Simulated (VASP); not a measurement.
# Li (Im-3m) in VASP: further runs, part 2 of 2

VASP 6.6.1. The steps go on from the part before.

## Step 3: Single point, LDA

The input, INCAR:

```
SYSTEM = Li
PREC = Accurate ; ENCUT = 520
EDIFF = 1E-6 ; ISMEAR = -1
SIGMA = 0.1 ; LREAL = .FALSE.
LASPH = .TRUE. ; NELM = 80
ALGO = Normal ; ISIF = 2
LWAVE = .FALSE. ; LCHARG = .FALSE.
NBANDS = 8
```

The input, KPOINTS:

```
regular mesh
0
G
  14 14 14
  0 0 0
```

The input, POSCAR:

```
Li
1.0
   -1.6816320888      1.6816320888      1.6816320888
    1.6816320888     -1.6816320888      1.6816320888
    1.6816320888      1.6816320888     -1.6816320888
Li
1
Direct
    0.0000000000      0.0000000000      0.0000000000
```

Potentials or basis: VASP PAW LDA potentials, release 64 (Li_sv).

Command:

```bash
> cat potpaw_LDA.64/Li_sv/POTCAR > POTCAR
> mpirun -np 1 vasp_std > vasp.out
```

OUTCAR:

```text
SYSTEM = Li
   PREC = Accurate
   ENCUT = 520
   EDIFF = 1E-6
   ISMEAR = -1
   LREAL = .FALSE.
   LASPH = .TRUE.
   NELM = 80
   ISIF = 2

 ion  position               nearest neighbor table
   1  0.000  0.000  0.000-

  LATTYP: Found a body centered cubic cell.
 ALAT       =     3.3632641776

  Lattice vectors:

 A1 = (  -1.6816320888,   1.6816320888,   1.6816320888)
 A2 = (   1.6816320888,  -1.6816320888,   1.6816320888)
 A3 = (   1.6816320888,   1.6816320888,  -1.6816320888)

Analysis of symmetry for initial positions (statically):
=====================================================================
 Subroutine PRICEL returns:
 Original cell was already a primitive cell.

 Routine SETGRP: Setting up the symmetry group for a
 body centered cubic supercell.

 Subroutine GETGRP returns: Found 48 space group operations
 (whereof 48 operations were pure point group operations)
 out of a pool of 48 trial point group operations.

The static configuration has the point symmetry O_h .

Analysis of symmetry for dynamics (positions and initial velocities):
=====================================================================
 Subroutine PRICEL returns:
 Original cell was already a primitive cell.

 Routine SETGRP: Setting up the symmetry group for a
 body centered cubic supercell.

 Subroutine GETGRP returns: Found 48 space group operations
 (whereof 48 operations were pure point group operations)
 out of a pool of 48 trial point group operations.

The dynamic configuration has the point symmetry O_h .

 Subroutine INISYM returns: Found 48 space group operations
 (whereof 48 operations are pure point group operations),
 and found     1 'primitive' translations

----------------------------------------------------------------------------------------

                                     Primitive cell

  volume of cell :      19.0219

  direct lattice vectors                    reciprocal lattice vectors
[... 101 lines left out ...]
   EFERMI_NEDOS =   21; number of points for ismear=-14 and -15
   IALGO  =     38    algorithm
   IMIX   =      4    mixing-type and parameters
     AMIX     =   0.40;   BMIX     =  1.00
     AMIX_MAG =   1.60;   BMIX_MAG =  1.00
  volume/ion in A,a.u.               =      19.02       128.37
  Fermi-wavevector in a.u.,A,eV,Ry     =   0.884500  1.671462 10.644374  0.782339
  Thomas-Fermi vector in A             =   2.005408
   LORBIT       =      0    0 simple, 1 ext, 2 COOP (PROOUT), +10 PAW based schemes
   GGA     = CA    functional components
   LHFCALC =     F    Hartree Fock is set to
   AEXX    =    0.0000 exact exchange contribution
   IVDW    =     0    specifies the selected vdW correction
   LEPSILON=     F    determine dielectric tensor
   LRPA    =     F    only Hartree local field effects (RPA)
 non-spin polarized calculation
  energy-cutoff  :      520.00
  volume of cell :       19.02
 maximum number of plane-waves:       531
 NGX is ok and might be reduce to    24
   NGX = 11   NGY = 11   NGZ = 11

 number of electron       3.0000006 magnetization

 Free energy of the ion-electron system (eV)
  ---------------------------------------------------
  ext. energy  EPLUGINS =         0.00000000
  ---------------------------------------------------
  free energy    TOTEN  =        -2.05198514 eV

  energy without entropy =       -2.03493459  energy(sigma->0) =       -2.04345986

 E-fermi :   0.7781     XC(G=0):  -7.3063

 val. band max:        0.7557798309   @ k =  -0.2857   0.4286   0.1429
 cond. band min:       0.7787588381   @ k =   0.2857   0.2143   0.0000
 fundamental gap:      0.0229790073
 Fermi energy:         0.7780608590

 k-point     1 :       0.0000    0.0000    0.0000
  band No.  band energies     occupation
      1     -44.7419      2.00000
      2      -2.7877      2.00000
      3      15.7935      0.00000
      4      15.7935      0.00000
      5      15.7935      0.00000
      6      20.9537      0.00000
      7      20.9537      0.00000
      8      20.9537      0.00000
[... 243 lines left out ...]
 k-point    24 :       0.3571    0.2857    0.0000
  band No.  band energies     occupation
      1     -44.7108      2.00000
      2       2.5958      0.00000
      3       3.7145      0.00000
      4       7.4337      0.00000
      5      11.7618      0.00000
      6      20.0091      0.00000
      7      21.2089      0.00000
      8      21.4096      0.00000

 [... further k-points ...]
[... 5 lines left out ...]
  --------------------------------------------------------------------------------------
  -------------------------------------------------------------------------------------
  Total       -0.0107675     -0.0107675     -0.0107675      0.0000000     -0.0000000      0.0000000
  in kB       -0.9069235     -0.9069235     -0.9069235      0.0000000     -0.0000000      0.0000000
  external PRESSURE =      -0.9069235 kB  Pullay stress =       0.0000000 kB

 VOLUME and BASIS-vectors are now :
 -----------------------------------------------------------------------------
  energy-cutoff  :      520.00
  volume of cell :       19.02
      direct lattice vectors                 reciprocal lattice vectors
    -1.681632089  1.681632089  1.681632089     0.000000000  0.297330197  0.297330197
     1.681632089 -1.681632089  1.681632089     0.297330197  0.000000000  0.297330197
     1.681632089  1.681632089 -1.681632089     0.297330197  0.297330197  0.000000000

 POSITION                                       TOTAL-FORCE (eV/Angst)
 -----------------------------------------------------------------------------------
      0.00000      0.00000      0.00000         0.000000      0.000000      0.000000
 -----------------------------------------------------------------------------------
    total drift:                               -0.000000      0.000000     -0.000000

  FREE ENERGIE OF THE ION-ELECTRON SYSTEM (eV)
  ---------------------------------------------------
  free  energy   TOTEN  =        -2.0519851403 eV

  energy  without entropy=       -2.0349345888  energy(sigma->0) =       -2.04345986
```

stdout:

```text
POSCAR found type information on POSCAR Li
 POSCAR found :  1 types and       1 ions
 scaLAPACK will be used
 LDA part: xc-table for (Slater(with rela. corr.)+CA(PZ))
 , standard interpolation
 POSCAR, INCAR and KPOINTS ok, starting setup
 FFT: planning ... GRIDC
 FFT: planning ... GRID_SOFT
 FFT: planning ... GRID
 WAVECAR not read
 entering main loop
```

Run time: 8.3 s. Hardware: 1 thread of Intel Xeon Platinum 8259CL at 2.50GHz (Skylake/Cascade Lake), shared host; peak memory 0.12 GiB.

Results:

| Quantity | Value |
| --- | --- |
| Free energy | -2.0520 eV |
| Band gap on the k mesh | none (metal or under the smearing width) |

Levels at points of the mesh, in eV from the Fermi level:
```csv
k point,band 1,band 2,band 3,band 4
"(0.00, 0.00, 0.00)",-45.52,-3.57,15.02,15.02
"(0.50, 0.00, 0.00)",-45.49,0.22,3.53,10.65
"(0.50, 0.50, 0.50)",-45.47,5.67,5.67,5.67
```

Caveat: the cutoff is under 1.25 times the usual one of these potentials, so pressure, stress and relaxed cells hold a basis-set (Pulay) error.

## Step 4: Single point, LDA

The input, INCAR:

```
PREC = Accurate
ENCUT = 520
EDIFF = 1E-6
ISMEAR = -1
SIGMA = 0.1
LREAL = False
LASPH = True
NELM = 100
ALGO = Normal
ISIF = 2
LWAVE = False
LCHARG = False
NBANDS = 8
```

The input, KPOINTS:

```
Automatic mesh
0
Gamma
  19 19 19
```

POSCAR is that of step 3.

Command:

```bash
> cat potpaw_LDA.64/Li_sv/POTCAR > POTCAR
> mpirun -np 1 vasp_std > vasp.out
```

It took 16 s on 1 thread of Intel Xeon Platinum 8259CL at 2.50GHz (Skylake/Cascade Lake), shared host; peak memory 0.14 GiB.

The run converged. Its results:

| Property | Result |
| --- | --- |
| Free energy | -2.0522 eV |
| Band gap on the k mesh | none (metal or under the smearing width) |

Levels at points of the mesh, in eV from the Fermi level:
| k point | band 1 | band 2 | band 3 | band 4 | band 5 | band 6 |
| --- | --- | --- | --- | --- | --- | --- |
| (0.00, 0.00, 0.00) | -45.54 | -3.59 | 14.99 | 14.99 | 14.99 | 20.15 |

Caveat: the cutoff is under 1.25 times the usual one of these potentials, so pressure, stress and relaxed cells hold a basis-set (Pulay) error.

## Step 5: Single point, LDA

The input, INCAR:

```
SYSTEM = Li
  PREC = Accurate
  ENCUT = 520
  EDIFF = 1E-6
  ISMEAR = -1
  SIGMA = 0.1
  LREAL = .False.
  LASPH = .True.
  NELM = 60
  ALGO = Normal
  ISIF = 2
  LWAVE = .False.
  LCHARG = .False.
  NBANDS = 8
```

The input, KPOINTS:

```
regular mesh
0
Gamma
  22 22 22
  0 0 0
```

POSCAR is that of step 4.

Command:

```bash
> cat potpaw_LDA.64/Li_sv/POTCAR > POTCAR
> mpirun -np 1 vasp_std > vasp.out
```

Wall time 24 s (1 thread of Intel Xeon Platinum 8259CL at 2.50GHz (Skylake/Cascade Lake), shared host); peak memory 0.14 GiB.

It converged, with:

| Item | Value |
| --- | --- |
| Free energy | -2.0525 eV |
| Band gap on the k mesh | none (metal or under the smearing width) |

Levels at points of the mesh, in eV from the Fermi level:
```tsv
k point	band 1	band 2	band 3	band 4	band 5	band 6
(0.00, 0.00, 0.00)	-45.54	-3.58	15.00	15.00	15.00	20.16
(0.50, 0.00, 0.00)	-45.51	0.20	3.51	10.63	12.21	14.21
(0.50, 0.50, 0.50)	-45.49	5.65	5.65	5.65	8.12	8.12
```

Caveat: the cutoff is under 1.25 times the usual one of these potentials, so pressure, stress and relaxed cells hold a basis-set (Pulay) error.

## Step 6: Single point, LDA

INCAR: that of step 5 with these lines changed.

```diff
@@ -4,4 +4,4 @@
   EDIFF = 1E-6
-  ISMEAR = -1
-  SIGMA = 0.1
+  ISMEAR = 0
+  SIGMA = 0.01
   LREAL = .False.
```

The input, KPOINTS:

```
Automatic mesh
0
Gamma
  13 13 13
  0 0 0
```

POSCAR is that of step 5.

Potentials or basis: VASP PAW LDA potentials, release 64 (Li_sv).

Command:

```bash
> cat potpaw_LDA.64/Li_sv/POTCAR > POTCAR
> mpirun -np 1 vasp_std > vasp.out
```

Run time: 5.3 s. Hardware: 1 thread of Intel Xeon Platinum 8259CL at 2.50GHz (Skylake/Cascade Lake), shared host; peak memory 0.12 GiB.

It converged, with:

| Property | Result |
| --- | --- |
| Free energy | -2.0457 eV |
| Band gap on the k mesh | none (metal or under the smearing width) |

Levels at points of the mesh, in eV from the Fermi level:
```csv
k point,band 1,band 2,band 3,band 4,band 5
"(0.00, 0.00, 0.00)",-45.56,-3.61,14.98,14.98,14.98
```

Caveat: the cutoff is under 1.25 times the usual one of these potentials, so pressure, stress and relaxed cells hold a basis-set (Pulay) error.

## Step 7: Summary

| k mesh | smearing | gap on the mesh (eV) |
| --- | --- | --- |
| 13 × 13 × 13 | methfessel-paxton 1 eV | none |
| 14 × 14 × 14 | fermi-dirac 0.1 eV | none |
| 19 × 19 × 19 | fermi-dirac 0.1 eV | none |
| 22 × 22 × 22 | fermi-dirac 0.1 eV | none |
| 13 × 13 × 13 | gaussian 0.01 eV | none |

Alike in all rows: task single point; level LDA; potentials or basis VASP PAW LDA potentials, release 64 (Li_sv); no spin polarisation; cell as given; cutoff (eV) 520.

Every run on the cell as given and a fine mesh finds a metal.

Caveats: the cutoff is under 1.25 times the usual one of these potentials, so pressure, stress and relaxed cells hold a basis-set (Pulay) error.

Absolute energies hang on the potentials; compare differences alone.
